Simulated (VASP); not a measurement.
The input files of a VASP run:

### INCAR
```
SYSTEM = Sr
PREC = Accurate
ENCUT = 400
EDIFF = 1E-6
NELM = 100
ALGO = Normal
LREAL = .FALSE.
LASPH = .TRUE.
ISMEAR = 1
SIGMA = 0.1
GGA = PE
LMAXMIX = 4
LWAVE = .FALSE.
LCHARG = .FALSE.
ISIF = 2
```

### POSCAR
```
Sr
1
    0.0000000000     3.0400000000     3.0400000000
    3.0400000000     0.0000000000     3.0400000000
    3.0400000000     3.0400000000     0.0000000000
Sr
1
Direct
  0.0000000000   0.0000000000   0.0000000000
```

**KPOINTS**
```
Automatic mesh
0
Monkhorst-Pack
8 7 4
0 0 0
```

POTCAR, in this order: Sr_sv (PBE.64 set). Program: vasp_std.

Task: What happens when VASP runs on this input?

Result: There is a fault: the mesh has unequal divisions along equivalent axes and breaks the lattice's symmetry. The run ends without an error. Against the sound run, the energy per atom (σ→0) increases by 0.010 eV/atom; the pressure increases by 0.07 GPa.

File standard output:
```
 POSCAR found type information on POSCAR Sr
 POSCAR found :  1 types and       1 ions
 Reading from existing POTCAR
 Reading from existing POTCAR
 LDA part: xc-table for (Slater+PW92), standard interpolation

 -----------------------------------------------------------------------------
|                                                                             |
|           W    W    AA    RRRRR   N    N  II  N    N   GGGG   !!!           |
|           W    W   A  A   R    R  NN   N  II  NN   N  G    G  !!!           |
|           W    W  A    A  R    R  N N  N  II  N N  N  G       !!!           |
|           W WW W  AAAAAA  RRRRR   N  N N  II  N  N N  G  GGG   !            |
|           WW  WW  A    A  R   R   N   NN  II  N   NN  G    G                |
|           W    W  A    A  R    R  N    N  II  N    N   GGGG   !!!           |
|                                                                             |
|     Your reciprocal lattice and k-lattice belong to different lattice       |
|     classes:                                                                |
|                                                                             |
|        The reciprocal lattice is body-centered cubic,                       |
|        whereas your k-lattice is triclinic.                                 |
|                                                                             |
|     Results are often still useful ...                                      |
|                                                                             |
 -----------------------------------------------------------------------------

 POSCAR, INCAR and KPOINTS ok, starting setup
 WAVECAR not read
 entering main loop
       N       E                     dE             d eps       ncg     rms          rms(c)
DAV:   1     0.303593962640E+02    0.30359E+02   -0.42851E+03  2032   0.780E+02
DAV:   2    -0.351383731617E+00   -0.30711E+02   -0.30352E+02  2221   0.148E+02
DAV:   3    -0.157877081617E+01   -0.12274E+01   -0.12223E+01  3008   0.240E+01
DAV:   4    -0.162828690603E+01   -0.49516E-01   -0.49499E-01  2998   0.425E+00
DAV:   5    -0.162883123165E+01   -0.54433E-03   -0.54413E-03  3217   0.341E-01    0.112E+01
DAV:   6    -0.162953250291E+01   -0.70127E-03   -0.64461E-03  2471   0.108E+00    0.630E+00
DAV:   7    -0.163024978695E+01   -0.71728E-03   -0.11296E-02  2259   0.140E+00    0.286E-01
DAV:   8    -0.163025563471E+01   -0.58478E-05   -0.19223E-03  3125   0.258E-01    0.125E-01
DAV:   9    -0.163027401796E+01   -0.18383E-04   -0.22702E-05  2590   0.532E-02    0.361E-02
DAV:  10    -0.163029129171E+01   -0.17274E-04   -0.10845E-05  2398   0.328E-02    0.436E-02
DAV:  11    -0.163029062158E+01    0.67013E-06   -0.65458E-07  1533   0.865E-03
   1 F= -.16302906E+01 E0= -.16297678E+01  d E =-.156847E-02
```

File OUTCAR:
```
------------------------ aborting loop because EDIFF is reached ----------------------------------------
  FORCE on cell =-STRESS in cart. coord.  units (eV):
  Direction    XX          YY          ZZ          XY          YZ          ZX
  --------------------------------------------------------------------------------------
  Total       -0.1071046     -0.1071046     -0.1071046     -0.0000000      0.0000000      0.0000000
  in kB       -3.0539913     -3.0539913     -3.0539913     -0.0000000      0.0000000      0.0000000
  external PRESSURE =      -3.0539913 kB  Pullay stress =       0.0000000 kB
  volume of cell :       56.19
      direct lattice vectors                 reciprocal lattice vectors
     0.000000000  3.040000000  3.040000000    -0.164473684  0.164473684  0.164473684
     3.040000000  0.000000000  3.040000000     0.164473684 -0.164473684  0.164473684
     3.040000000  3.040000000  0.000000000     0.164473684  0.164473684 -0.164473684
 POSITION                                       TOTAL-FORCE (eV/Angst)
 -----------------------------------------------------------------------------------
      0.00000      0.00000      0.00000         0.000000     -0.000000     -0.000000
 -----------------------------------------------------------------------------------
    total drift:                               -0.000000     -0.000000     -0.000000
  FREE ENERGIE OF THE ION-ELECTRON SYSTEM (eV)
  ---------------------------------------------------
  free  energy   TOTEN  =        -1.6302906216 eV

  energy  without entropy=       -1.6287221553  energy(sigma->0) =       -1.62976780
```
(Selected blocks of OUTCAR.)

To mend it, correct KPOINTS.
KPOINTS:
```
Automatic mesh
0
Gamma
8 8 8
0 0 0
```
The mended run (PBE GGA, plane waves, VASP's PBE PAW potentials (set 64)) converges, and its OSZICAR ends with
```
   1 F= -.16400127E+01 E0= -.16401890E+01  d E =0.529161E-03
```

The compound is Sr in the fcc structure. The cell was not relaxed at this level.
